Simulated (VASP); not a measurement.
# VSe (F-43m) in VASP: relaxation of cell and atoms with PBE

Aim: the relaxation of cell and atoms of VSe with PBE.

All numbers are computed with VASP 6.6.1; they aren't measurements. Logs are shortened: lines on timing, memory, paths and dates and some standing lists are left out, and cuts for length are marked.

## Step 1: The cell of the first run

It takes space group F-43m (No. 216, cubic). The conventional cell has a = 5.693 Å, b = 5.693 Å, c = 5.693 Å, α = 90.00°, β = 90.00°, γ = 90.00°. Within 3.3 Å of V (site symmetry -43m) lie 4 Se at 2.46 Å. Within 3.3 Å of Se (site symmetry -43m) lie 4 V at 2.46 Å.

## Step 2: Relaxation of cell and atoms, PBE, collinear spin, ferromagnetic start (atoms taken out)

INCAR

```
SYSTEM = VSe
  PREC = Accurate
  ENCUT = 600
  EDIFF = 1E-6
  ISMEAR = 0
  SIGMA = 0.1
  LREAL = .False.
  LASPH = .True.
  NELM = 150
  ALGO = Normal
  ISIF = 3
  LWAVE = .False.
  LCHARG = .False.
  ISPIN = 2
  MAGMOM = 2.19 0
  LORBIT = 11
  LMAXMIX = 4
  GGA = PE
  IBRION = 2
  NSW = 100
  EDIFFG = -0.01
```

KPOINTS

```
regular mesh
0
Gamma
  16 16 16
  0 0 0
```

POSCAR

```
VSe
1.0
    0.0000000000      2.8462771243      2.8462771243
    2.8462771243      0.0000000000      2.8462771243
    2.8462771243      2.8462771243      0.0000000000
V Se
1 1
Direct
    0.2500000000      0.2500000000      0.2500000000
    0.0000000000      0.0000000000      0.0000000000
```

Potentials or basis: VASP PAW PBE potentials, release 64 (V_sv, Se).

On the command line:

```
$ cat potpaw_PBE.64/V_sv/POTCAR potpaw_PBE.64/Se/POTCAR > POTCAR
$ mpirun -np 1 vasp_std > vasp.out
```

OUTCAR:

```text
SYSTEM = VSe
   PREC = Accurate
   ENCUT = 600
   EDIFF = 1E-6
   ISMEAR = 0
   LREAL = .False.
   LASPH = .True.
   NELM = 150
   ISIF = 3
   ISPIN = 2
   LORBIT = 11
   GGA = PE
   IBRION = 2
   NSW = 100
   EDIFFG = -0.01

 ion  position               nearest neighbor table
   1  0.250  0.250  0.250-   2 2.46   2 2.46   2 2.46   2 2.46
   2  0.000  0.000  0.000-   1 2.46   1 2.46   1 2.46   1 2.46

  LATTYP: Found a face centered cubic cell.
 ALAT       =     5.6925542486

  Lattice vectors:

 A1 = (   0.0000000000,   2.8462771243,   2.8462771243)
 A2 = (   2.8462771243,   0.0000000000,   2.8462771243)
 A3 = (   2.8462771243,   2.8462771243,   0.0000000000)

Analysis of symmetry for initial positions (statically):
=====================================================================
 Subroutine PRICEL returns:
 Original cell was already a primitive cell.

 Routine SETGRP: Setting up the symmetry group for a
 face centered cubic supercell.

 Subroutine GETGRP returns: Found 24 space group operations
 (whereof 24 operations were pure point group operations)
 out of a pool of 48 trial point group operations.

The static configuration has the point symmetry T_d .

Analysis of symmetry for dynamics (positions and initial velocities):
=====================================================================
 Subroutine PRICEL returns:
 Original cell was already a primitive cell.

 Routine SETGRP: Setting up the symmetry group for a
 face centered cubic supercell.

 Subroutine GETGRP returns: Found 24 space group operations
 (whereof 24 operations were pure point group operations)
 out of a pool of 48 trial point group operations.

The dynamic configuration has the point symmetry T_d .

Analysis of structural, dynamic, and magnetic symmetry:
=====================================================================
 Subroutine PRICEL returns:
 Original cell was already a primitive cell.

 Routine SETGRP: Setting up the symmetry group for a
 face centered cubic supercell.

 Subroutine GETGRP returns: Found 24 space group operations
 (whereof 24 operations were pure point group operations)
 out of a pool of 48 trial point group operations.

The overall configuration has the point symmetry T_d .

 Subroutine INISYM returns: Found 24 space group operations
 (whereof 24 operations are pure point group operations),
 and found     1 'primitive' translations

----------------------------------------------------------------------------------------

                                     Primitive cell

  volume of cell :      46.1171

[... 187 lines left out ...]
 fundamental gap:      0.0065034325
 Fermi energy:         5.0600476097

 spin component 1

 k-point     1 :       0.0000    0.0000    0.0000
  band No.  band energies     occupation
      1     -60.2430      1.00000
      2     -34.1314      1.00000
      3     -34.1314      1.00000
      4     -34.1314      1.00000
      5      -9.4496      1.00000
      6       0.9166      1.00000
      7       0.9166      1.00000
      8       0.9166      1.00000
      9       3.9318      1.00000
     10       3.9319      1.00000
     11       6.0574      0.00000
     12       7.5697      0.00000
     13       7.5698      0.00000
     14       7.5698      0.00000
[... 379 lines left out ...]
      3     -34.1319      1.00000
      4     -34.1316      1.00000
      5      -9.3907      1.00000
      6       0.7092      1.00000
      7       0.9294      1.00000
      8       0.9425      1.00000
      9       3.8964      1.00000
     10       3.9388      1.00000
     11       6.2427      0.00000
     12       7.2752      0.00000
     13       7.4877      0.00000
     14       7.5114      0.00000

 [... further k-points ...]

 spin component 2

 k-point     1 :       0.0000    0.0000    0.0000
  band No.  band energies     occupation
      1     -58.0635      1.00000
      2     -31.9683      1.00000
      3     -31.9683      1.00000
      4     -31.9683      1.00000
      5      -9.4185      1.00000
      6       1.3850      1.00000
      7       1.3850      1.00000
      8       1.3850      1.00000
      9       6.3274      0.00000
     10       6.3274      0.00000
     11       6.6230      0.00000
     12       8.7067      0.00000
     13       8.7067      0.00000
     14       8.7067      0.00000
[... 379 lines left out ...]
      3     -31.9688      1.00000
      4     -31.9685      1.00000
      5      -9.3635      1.00000
      6       1.1558      1.00000
      7       1.3853      1.00000
      8       1.4100      1.00000
      9       6.2354      0.00000
     10       6.3226      0.00000
     11       6.9567      0.00000
     12       8.4455      0.00000
     13       8.5550      0.00000
     14       8.7110      0.00000

 [... further k-points ...]

------------------------ aborting loop because EDIFF is reached ----------------------------------------

  FORCE on cell =-STRESS in cart. coord.  units (eV):
  Direction    XX          YY          ZZ          XY          YZ          ZX
  --------------------------------------------------------------------------------------
  -------------------------------------------------------------------------------------
  Total       -0.0145653     -0.0145653     -0.0145653     -0.0000000     -0.0000000      0.0000000
  in kB       -0.5021964     -0.5021964     -0.5021964     -0.0000000     -0.0000000      0.0000000
  external PRESSURE =      -0.5021964 kB  Pullay stress =       0.0000000 kB

 VOLUME and BASIS-vectors are now :
 -----------------------------------------------------------------------------
  energy-cutoff  :      600.00
  volume of cell :       46.47
      direct lattice vectors                 reciprocal lattice vectors
     0.000000000  2.853481057  2.853481057    -0.175224573  0.175224573  0.175224573
     2.853481057  0.000000000  2.853481057     0.175224573 -0.175224573  0.175224573
     2.853481057  2.853481057  0.000000000     0.175224573  0.175224573 -0.175224573

 POSITION                                       TOTAL-FORCE (eV/Angst)
 -----------------------------------------------------------------------------------
      1.42674      1.42674      1.42674         0.000000      0.000000      0.000000
      5.70696      5.70696      5.70696        -0.000000     -0.000000     -0.000000
 -----------------------------------------------------------------------------------
    total drift:                                0.000000      0.000000      0.000000

  FREE ENERGIE OF THE ION-ELECTRON SYSTEM (eV)
  ---------------------------------------------------
  free  energy   TOTEN  =       -13.0884912518 eV

  energy  without entropy=      -13.0819524224  energy(sigma->0) =      -13.08522184

 reached required accuracy - stopping structural energy minimisation

 total charge

# of ion       s       p       d       tot
------------------------------------------
    1        2.216   6.123   3.102  11.441
    2        1.431   2.463   0.059   3.953
--------------------------------------------------
tot          3.647   8.586   3.161  15.394

 magnetization (x)

# of ion       s       p       d       tot
------------------------------------------
    1        0.040   0.019   2.188   2.246
    2       -0.011  -0.110   0.038  -0.084
--------------------------------------------------
tot          0.028  -0.091   2.226   2.163
```

Run time: 2.1 min. Hardware: 1 thread of AMD EPYC 9R45 (Zen 5), shared host; peak memory 0.33 GiB.

What came out:

```yaml
Free_energy: -13.0885 eV
Relaxed_volume: 23.23 Å³/atom
Relaxed_cell: a = 4.035 Å, b = 4.035 Å, c = 4.035 Å, α = 60.00°, β = 60.00°, γ = 60.00°
Space_group_after_relaxing_to_0.1_Å: F-43m (No. 216)
Energy_gained_by_relaxing: 0.2 meV/atom
Ionic_steps: 2
Pressure_after_relaxing: -0.1 GPa
Net_moment: 2.52 μB per cell
Site_moments: V +2.25; Se -0.08 μB
Valence_electrons_inside_the_program's_atomic_spheres: V 11.44; Se 3.95
```

The path:
```tsv
step	energy change (eV)	largest force (eV/Å)	pressure (GPa)	volume (Å³)
1	0.0000	0.0000	0.36	46.12
2	-0.0003	0.0000	-0.05	46.47
```

Final structure:
```
CELL_PARAMETERS angstrom
0.00000 2.85348 2.85348
2.85348 0.00000 2.85348
2.85348 2.85348 0.00000
ATOMIC_POSITIONS crystal
V 0.25000 0.25000 0.25000
Se 0.00000 0.00000 0.00000
```

Levels at points of the mesh, in eV from the Fermi level:
Spin up:
```csv
k point,band 7,band 8,band 9,band 10,band 11,band 12,band 13,band 14
"(0.00, 0.00, 0.00)",-4.14,-4.14,-1.13,-1.13,1.00,2.51,2.51,2.51
"(0.50, 0.00, 0.00)",-3.98,-3.98,-0.90,-0.90,-0.49,1.12,1.12,3.28
"(0.50, 0.50, 0.00)",-3.79,-3.79,-1.47,-0.78,-0.75,-0.01,-0.01,3.68
```
Spin down:
| k point | band 5 | band 6 | band 7 | band 8 | band 9 | band 10 | band 11 | band 12 |
| --- | --- | --- | --- | --- | --- | --- | --- | --- |
| (0.00, 0.00, 0.00) | -14.48 | -3.68 | -3.68 | -3.68 | 1.27 | 1.27 | 1.56 | 3.65 |
| (0.50, 0.00, 0.00) | -13.88 | -5.46 | -3.53 | -3.53 | 0.98 | 1.38 | 1.38 | 2.37 |
| (0.50, 0.50, 0.00) | -13.68 | -5.40 | -3.56 | -3.56 | -0.35 | 1.27 | 1.49 | 1.49 |

Caveat: the cell differs from its parent crystal (atoms taken out).
